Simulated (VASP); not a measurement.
Given:

```
AuCu3
1.0
    3.77406     0.00000     0.00000
    0.00000     3.77406     0.00000
    0.00000     0.00000     3.77406
Cu Au
3 1
Cartesian
  0.00000   1.88703   1.88703
  1.88703   0.00000   1.88703
  1.88703   1.88703   0.00000
  0.00000   0.00000   0.00000
```

Method: revPBE GGA, VASP's PBE PAW potentials (set 64) (plane waves; VASP). Numerical set-up: 520 eV cut-off, 8×8×8 Γ-centred mesh, first-order Methfessel-Paxton smearing of 0.10 eV, potentials Cu Au.

Problem. Give the stress tensor in GPa (positive for a compressed cell).

Solution. 
```
4.64  0.00  0.00
0.00  4.64  0.00
0.00  0.00  4.64
```
The pressure is its mean diagonal, 4.64 GPa.

The compound is Cu3Au in the L1_2 structure. This cell is one point of a volume scan, at 0.97 of the reference volume.
